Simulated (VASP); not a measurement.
The cell holds one NbN (rock salt) (110) slab, with vacuum along c, ions free to move until forces fall under 0.03 eV/Å, no reconstruction beyond this cell, dipole correction on.

Input:

```
CELL_PARAMETERS angstrom
      3.09538     0.00000     0.00000
      0.00000     4.37752     0.00000
      0.00000     0.00000    24.24349
ATOMIC_POSITIONS crystal
  Nb 0.00000 0.00000 0.34915
  Nb 0.50000 0.50000 0.39615
  Nb 0.00000 0.00000 0.47248
  Nb 0.50000 0.50000 0.52752
  Nb 0.00000 0.00000 0.60385
  Nb 0.50000 0.50000 0.65085
  N  0.50000 0.00000 0.40589
  N  0.00000 0.50000 0.33754
  N  0.50000 0.00000 0.53544
  N  0.00000 0.50000 0.46456
  N  0.50000 0.00000 0.66246
  N  0.00000 0.50000 0.59411
```

All values below come from PBEsol GGA, VASP's PBE PAW potentials (set 64) (plane waves; VASP). Run with 450 eV cut-off, 9×6×1 Γ-centred mesh, first-order Methfessel-Paxton smearing of 0.10 eV, potentials Nb_sv N.

Slab and bulk use different k-meshes, so the surface energy is good to a few per cent at best.

**Question.** Predict its surface energy, work function, band gap (on the k-mesh).

**Answer.** 
* **surface energy**: 2.34 J/m^2
* **work function**: 3.79 eV
* **band gap (on the k-mesh)**: none (metal, semimetal or under 0.01 eV)

The cell is a thin slab with vacuum, built from NbN (rock salt, the cubic δ form, which competes with hexagonal ones): (110) face.
